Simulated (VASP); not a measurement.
# HfPb2 (P6/mmm) in VASP: reference runs

Aim: a first look at HfPb2 with PBE, on the cell as given and on a disturbed one.

Program: VASP 6.6.1. These are calculated values, not measurements. Logs are shortened: lines on timing, memory, paths and dates and some standing lists are left out, and cuts for length are marked.

### Step 1. Starting point

It takes space group P6/mmm (No. 191, hexagonal). The conventional cell has a = 5.482 Å, b = 5.482 Å, c = 3.096 Å, α = 90.00°, β = 90.00°, γ = 120.00°. Hf (site symmetry 6/mmm) is surrounded by 2 Hf at 3.10 Å and 12 Pb at 3.52 Å. Pb (site symmetry -6m2) has 5 Pb at 3.10 to 3.17 Å and 6 Hf at 3.52 Å as nearest neighbours.

The cell was built by a generator and needn't be a form met in nature.

### Step 2. Single point, PBE

Contents of INCAR:

```
SYSTEM = HfPb2
ALGO = Normal ; EDIFF = 1E-7
ENCUT = 520 ; GGA = PE
ISIF = 2 ; ISMEAR = -1
LASPH = .True. ; LCHARG = .False.
LREAL = .False. ; LWAVE = .False.
NBANDS = 26 ; NELM = 60
PREC = Accurate ; SIGMA = 0.05
```

Contents of KPOINTS:

```
k-points
0
Gamma
  6 6 9
  0 0 0
```

Contents of POSCAR:

```
HfPb2
1.0
    5.4821400000      0.0000000000      0.0000000000
   -2.7410700000      4.7476700000      0.0000000000
    0.0000000000      0.0000000000      3.0962600000
Hf Pb
1 2
Direct
    0.0000000000      0.0000000000      0.0000000000
    0.3333300000      0.6666700000      0.5000000000
    0.6666700000      0.3333300000      0.5000000000
```

Potentials or basis: VASP PAW PBE potentials, release 64 (Hf_pv, Pb_d).

The run is started by

```
cat potpaw_PBE.64/Hf_pv/POTCAR potpaw_PBE.64/Pb_d/POTCAR > POTCAR
mpirun -np 1 vasp_std > vasp.out
```

OUTCAR:

```text
SYSTEM = HfPb2
   EDIFF = 1E-7
   ENCUT = 520
   GGA = PE
   ISIF = 2
   ISMEAR = -1
   LASPH = .True.
   LREAL = .False.
   NELM = 60
   PREC = Accurate

 ion  position               nearest neighbor table
   1  0.000  0.000  0.000-   2 3.52   3 3.52   2 3.52   3 3.52   2 3.52   2 3.52   3 3.52   3 3.52
                             3 3.52   3 3.52   2 3.52   2 3.52
   2  0.333  0.667  0.500-   3 3.17   3 3.17   3 3.17   1 3.52   1 3.52   1 3.52   1 3.52   1 3.52
                             1 3.52
   3  0.667  0.333  0.500-   2 3.17   2 3.17   2 3.17   1 3.52   1 3.52   1 3.52   1 3.52   1 3.52
                             1 3.52

  LATTYP: Found a hexagonal cell.
 ALAT       =     5.4821400000
 C/A-ratio  =     0.5647903921

  Lattice vectors:

 A1 = (   5.4821400000,   0.0000000000,   0.0000000000)
 A2 = (  -2.7410700000,   4.7476700000,   0.0000000000)
 A3 = (   0.0000000000,   0.0000000000,   3.0962600000)

Analysis of symmetry for initial positions (statically):
=====================================================================
 Subroutine PRICEL returns:
 Original cell was already a primitive cell.

 Routine SETGRP: Setting up the symmetry group for a
 hexagonal supercell.

 Subroutine GETGRP returns: Found  8 space group operations
 (whereof  8 operations were pure point group operations)
 out of a pool of 24 trial point group operations.

The static configuration has the point symmetry D_2h.

Analysis of symmetry for dynamics (positions and initial velocities):
=====================================================================
 Subroutine PRICEL returns:
 Original cell was already a primitive cell.

 Routine SETGRP: Setting up the symmetry group for a
 hexagonal supercell.

 Subroutine GETGRP returns: Found  8 space group operations
 (whereof  8 operations were pure point group operations)
 out of a pool of 24 trial point group operations.

The dynamic configuration has the point symmetry D_2h.

 Subroutine INISYM returns: Found  8 space group operations
 (whereof  8 operations are pure point group operations),
 and found     1 'primitive' translations

----------------------------------------------------------------------------------------

                                     Primitive cell

  volume of cell :      80.5876

  direct lattice vectors                    reciprocal lattice vectors
     5.482140000  0.000000000  0.000000000     0.182410519  0.105314818  0.000000000
    -2.741070000  4.747670000  0.000000000     0.000000000  0.210629635  0.000000000
     0.000000000  0.000000000  3.096260000     0.000000000  0.000000000  0.322970293

  length of vectors
     5.482140000  5.482137829  3.096260000     0.210629552  0.210629635  0.322970293

  position of ions in fractional coordinates (direct lattice)
     0.000000000  0.000000000  0.000000000
     0.333330000  0.666670000  0.500000000
     0.666670000  0.333330000  0.500000000

  ion indices of the primitive-cell ions
   primitive index   ion index
                 1           1
                 2           2
                 3           3

----------------------------------------------------------------------------------------

 KPOINTS: k-points

Automatic generation of k-mesh.
 Grid dimensions read from file:
 generate k-points for:    6    6    9

 Generating k-lattice:

  Cartesian coordinates                     Fractional coordinates (reciprocal lattice)
     0.030401753  0.017552470  0.000000000     0.166666667  0.000000000  0.000000000
     0.000000000  0.035104939  0.000000000     0.000000000  0.166666667  0.000000000
     0.000000000  0.000000000  0.035885588     0.000000000  0.000000000  0.111111111

  Length of vectors
     0.035104925  0.035104939  0.035885588

  Shift w.r.t. Gamma in fractional coordinates (k-lattice)
     0.000000000  0.000000000  0.000000000

 Subroutine IBZKPT returns following result:
 ===========================================

 Found     65 irreducible k-points:

 Following reciprocal coordinates:
            Coordinates               Weight
  0.000000  0.000000  0.000000      1.000000
  0.166667  0.000000  0.000000      4.000000
 -0.166667  0.166667  0.000000      2.000000
  0.333333  0.000000  0.000000      4.000000
 -0.333333  0.333333  0.000000      2.000000
  0.500000  0.000000  0.000000      2.000000
[... 16 lines left out ...]
  0.333333  0.166667  0.111111      8.000000
 -0.166667  0.500000  0.111111      8.000000
 [... further k-points ...]
   k-points           NKPTS =     65   k-points in BZ     NKDIM =     65   number of bands    NBANDS=     26
   number of dos      NEDOS =    301   number of ions     NIONS =      3
   total plane-waves  NPLWV =  42336
   dimension x,y,z NGX =    42 NGY =   42 NGZ =   24
   dimension x,y,z NGXF=    84 NGYF=   84 NGZF=   48
   ions per type =               1   2
   NGX,Y,Z   is equivalent  to a cutoff of  12.74, 12.74, 12.89 a.u.
   NGXF,Y,Z  is equivalent  to a cutoff of  25.47, 25.47, 25.77 a.u.
 SYSTEM =  HfPb2
   PREC   = accura    normal or accurate (medium, high low for compatibility)
   ISTART =      0    job   : 0-new  1-cont  2-samecut
   ICHARG =      2    charge: 1-file 2-atom 10-const
   ISPIN  =      1    spin polarized calculation?
   LNONCOLLINEAR =      F non collinear calculations
   LSORBIT =      F    spin-orbit coupling
   LASPH  =      T    aspherical Exc in radial PAW
   ENCUT  =  520.0 eV  38.22 Ry    6.18 a.u.  10.19 10.19  5.76*2*pi/ulx,y,z
   NELM   =     60;   NELMIN=  2; NELMDL= -5     # of ELM steps
   EDIFF  = 0.1E-06   stopping-criterion for ELM
   LREAL  =      F    real-space projection
   EDIFFG = 0.1E-05   stopping-criterion for IOM
   NSW    =      0    number of steps for IOM
   IBRION =     -1    ionic relax: 0-MD 1-quasi-New 2-CG
   NFREE  =      0    steps in history (QN), initial steepest desc. (CG)
   ISIF   =      2    stress and relaxation
   ISYM   =      2    0-nonsym 1-usesym 2-fastsym
   POTIM  = 0.5000    time-step for ionic-motion
   TEBEG  =    0.0;   TEEND  =   0.0 temperature during run
   PSTRESS=    0.0 pullay stress
   NELECT =      38.0000    total number of electrons
   NUPDOWN=      -1.0000    fix difference up-down
   EMIN   =  10.00;   EMAX   =-10.00  energy-range for DOS
   EFERMI =   0.00;   METHOD = LEGACY
   ISMEAR =    -1;   SIGMA  =   0.05  broadening in eV -4-tet -1-fermi 0-gaus
   EFERMI_NEDOS =   21; number of points for ismear=-14 and -15
   IALGO  =     38    algorithm
   IMIX   =      4    mixing-type and parameters
     AMIX     =   0.40;   BMIX     =  1.00
     AMIX_MAG =   1.60;   BMIX_MAG =  1.00
  volume/ion in A,a.u.               =      26.86       181.28
  Fermi-wavevector in a.u.,A,eV,Ry     =   1.274227  2.407939 22.091147  1.623653
  Thomas-Fermi vector in A             =   2.407006
   LORBIT       =      0    0 simple, 1 ext, 2 COOP (PROOUT), +10 PAW based schemes
   GGA     = PE    functional components
   LHFCALC =     F    Hartree Fock is set to
   AEXX    =    0.0000 exact exchange contribution
   IVDW    =     0    specifies the selected vdW correction
   LEPSILON=     F    determine dielectric tensor
   LRPA    =     F    only Hartree local field effects (RPA)
 non-spin polarized calculation
  energy-cutoff  :      520.00
  volume of cell :       80.59
 maximum number of plane-waves:      2189
 NGX is ok and might be reduce to    42
   NGX = 21   NGY = 21   NGZ = 11

 number of electron      38.0000003 magnetization

 Free energy of the ion-electron system (eV)
  ---------------------------------------------------
  ext. energy  EPLUGINS =         0.00000000
  ---------------------------------------------------
  free energy    TOTEN  =       -15.98378333 eV

  energy without entropy =      -15.96993662  energy(sigma->0) =      -15.97685998

 E-fermi :   7.0065     XC(G=0): -10.6731

 val. band max:        6.9591435569   @ k =   0.1667   0.1667   0.3333
 cond. band min:       7.0915657568   @ k =   0.3333   0.3333   0.4444
 fundamental gap:      0.1324222000
 Fermi energy:         7.0065485105

 k-point     1 :       0.0000    0.0000    0.0000
  band No.  band energies     occupation
      1     -24.5842      2.00000
      2     -24.5842      2.00000
      3     -24.0356      2.00000
      4     -10.2543      2.00000
      5     -10.0684      2.00000
      6      -9.8348      2.00000
[... 18 lines left out ...]
     25      10.5867      0.00000
     26      12.7168      0.00000

 k-point     2 :       0.1667    0.0000    0.0000
  band No.  band energies     occupation
      1     -24.5845      2.00000
      2     -24.5842      2.00000
      3     -24.0356      2.00000
      4     -10.2462      2.00000
      5     -10.0867      2.00000
      6      -9.8736      2.00000
[... 18 lines left out ...]
     25      11.0553      0.00000
     26      13.1267      0.00000

 k-point     3 :      -0.1667    0.1667    0.0000
  band No.  band energies     occupation
      1     -24.5845      2.00000
      2     -24.5842      2.00000
      3     -24.0356      2.00000
      4     -10.2462      2.00000
      5     -10.0867      2.00000
      6      -9.8736      2.00000
[... 18 lines left out ...]
     25      11.0554      0.00000
     26      13.1267      0.00000

 k-point     4 :       0.3333    0.0000    0.0000
  band No.  band energies     occupation
      1     -24.5851      2.00000
      2     -24.5843      2.00000
      3     -24.0356      2.00000
      4     -10.2245      2.00000
      5     -10.1284      2.00000
      6      -9.9252      2.00000
[... 18 lines left out ...]
     25      12.5206      0.00000
     26      13.4589      0.00000

 k-point     5 :      -0.3333    0.3333    0.0000
  band No.  band energies     occupation
      1     -24.5851      2.00000
      2     -24.5843      2.00000
      3     -24.0356      2.00000
      4     -10.2245      2.00000
      5     -10.1284      2.00000
      6      -9.9252      2.00000
[... 18 lines left out ...]
     25      12.5206      0.00000
     26      13.4591      0.00000

 k-point     6 :       0.5000    0.0000    0.0000
  band No.  band energies     occupation
      1     -24.5854      2.00000
      2     -24.5843      2.00000
      3     -24.0356      2.00000
      4     -10.2039      2.00000
      5     -10.1588      2.00000
      6      -9.9454      2.00000
[... 427 lines left out ...]
 k-point    21 :       0.1667    0.1667    0.1111
  band No.  band energies     occupation
      1     -24.5787      2.00000
      2     -24.5782      2.00000
      3     -24.0951      2.00000
      4     -10.1568      2.00000
      5     -10.0392      2.00000
      6      -9.9280      2.00000
[... 18 lines left out ...]
     25      11.5866      0.00000
     26      13.2459      0.00000

 k-point    22 :      -0.1667    0.3333    0.1111
  band No.  band energies     occupation
      1     -24.5787      2.00000
      2     -24.5782      2.00000
      3     -24.0951      2.00000
      4     -10.1568      2.00000
      5     -10.0392      2.00000
      6      -9.9280      2.00000
[... 18 lines left out ...]
     25      11.5865      0.00000
     26      13.2458      0.00000

 k-point    23 :       0.3333    0.1667    0.1111
  band No.  band energies     occupation
      1     -24.5790      2.00000
      2     -24.5784      2.00000
      3     -24.0951      2.00000
      4     -10.1315      2.00000
      5     -10.0813      2.00000
      6      -9.9731      2.00000
[... 18 lines left out ...]
     25      12.2201      0.00000
     26      12.6568      0.00000

 k-point    24 :      -0.1667    0.5000    0.1111
  band No.  band energies     occupation
      1     -24.5790      2.00000
      2     -24.5784      2.00000
      3     -24.0951      2.00000
      4     -10.1315      2.00000
      5     -10.0813      2.00000
      6      -9.9731      2.00000
[... 18 lines left out ...]
     25      12.2202      0.00000
     26      12.6567      0.00000

 [... further k-points ...]

------------------------ aborting loop because EDIFF is reached ----------------------------------------

  FORCE on cell =-STRESS in cart. coord.  units (eV):
  Direction    XX          YY          ZZ          XY          YZ          ZX
  --------------------------------------------------------------------------------------
  -------------------------------------------------------------------------------------
  Total       -0.2431297     -0.2427899      0.3657353      0.0002941      0.0000000      0.0000000
  in kB       -4.8337100     -4.8269527      7.2712553      0.0058475      0.0000000      0.0000000
  external PRESSURE =      -0.7964691 kB  Pullay stress =       0.0000000 kB

 VOLUME and BASIS-vectors are now :
 -----------------------------------------------------------------------------
  energy-cutoff  :      520.00
  volume of cell :       80.59
      direct lattice vectors                 reciprocal lattice vectors
     5.482140000  0.000000000  0.000000000     0.182410519  0.105314818  0.000000000
    -2.741070000  4.747670000  0.000000000     0.000000000  0.210629635  0.000000000
     0.000000000  0.000000000  3.096260000     0.000000000  0.000000000  0.322970293

 POSITION                                       TOTAL-FORCE (eV/Angst)
 -----------------------------------------------------------------------------------
      0.00000      0.00000      0.00000        -0.000000      0.000000     -0.000000
     -0.00003      3.16513      1.54813         0.000225     -0.000130      0.000000
      2.74110      1.58254      1.54813        -0.000225      0.000130     -0.000000
 -----------------------------------------------------------------------------------
    total drift:                                0.000000      0.000000      0.000000

  FREE ENERGIE OF THE ION-ELECTRON SYSTEM (eV)
  ---------------------------------------------------
  free  energy   TOTEN  =       -15.9837833305 eV

  energy  without entropy=      -15.9699366214  energy(sigma->0) =      -15.97685998
```

It took 68 s on 1 thread of Intel Xeon 6975P-C (Granite Rapids), shared host; peak memory 0.27 GiB.

Results:

* Free energy: -15.9838 eV
* Pressure: -0.1 GPa
* Band gap on the k mesh: none (metal or under the smearing width)

### Step 3. Single point, PBE (atoms moved at random, drawn with an rms of 0.05 Å)

Contents of INCAR:

```
PREC = Accurate
ENCUT = 520
EDIFF = 1E-7
ISMEAR = -1
SIGMA = 0.05
LREAL = False
LASPH = True
NELM = 80
ALGO = Normal
ISIF = 2
LWAVE = False
LCHARG = False
GGA = PE
NBANDS = 26
```

Contents of KPOINTS:

```
Automatic mesh
0
Gamma
  6 6 9
```

Contents of POSCAR:

```
HfPb2
1.0
    5.4821400000      0.0000000000      0.0000000000
   -2.7410700000      4.7476700000      0.0000000000
    0.0000000000      0.0000000000      3.0962600000
Hf Pb
1 2
Direct
   -0.0008640000     -0.0003090000      0.0066710000
    0.3280500000      0.6571560000      0.5089580000
    0.6629500000      0.3264820000      0.5116320000
```

Potentials or basis: VASP PAW PBE potentials, release 64 (Hf_pv, Pb_d).

The run is started by

```
cat potpaw_PBE.64/Hf_pv/POTCAR potpaw_PBE.64/Pb_d/POTCAR > POTCAR
mpirun -np 1 vasp_std > vasp.out
```

Wall time 2.6 min (1 thread of Intel Xeon 6975P-C (Granite Rapids), shared host); peak memory 0.43 GiB.

Results (log left out):

| Quantity | Value |
| --- | --- |
| Free energy | -15.9826 eV |
| Pressure | -0.1 GPa |
| Largest force | 0.077 eV/Å |
| Band gap on the k mesh | none (metal or under the smearing width) |

Forces in eV/Å, atoms in the order of the input:
```
Hf   0.002 -0.045  0.006
Pb   0.005  0.076 -0.006
Pb  -0.007 -0.031  0.000
```

Stress tensor (GPa, compression positive):
```
-0.34  0.01  0.00
 0.01 -0.59  0.00
 0.00  0.00  0.74
```

Levels at points of the mesh, in eV from the Fermi level:
| k point | band 16 | band 17 | band 18 | band 19 | band 20 | band 21 | band 22 | band 23 |
| --- | --- | --- | --- | --- | --- | --- | --- | --- |
| (0.00, 0.00, 0.00) | -3.44 | -3.41 | -2.24 | -0.33 | -0.28 | 1.72 | 3.34 | 3.34 |
| (0.50, 0.00, 0.00) | -4.27 | -3.65 | -0.75 | -0.26 | 1.68 | 2.18 | 2.98 | 3.34 |
| (0.00, 0.50, 0.00) | -4.30 | -3.66 | -0.75 | -0.24 | 1.68 | 2.17 | 2.97 | 3.34 |
| (0.50, 0.50, 0.00) | -4.27 | -3.65 | -0.75 | -0.26 | 1.68 | 2.18 | 2.98 | 3.34 |
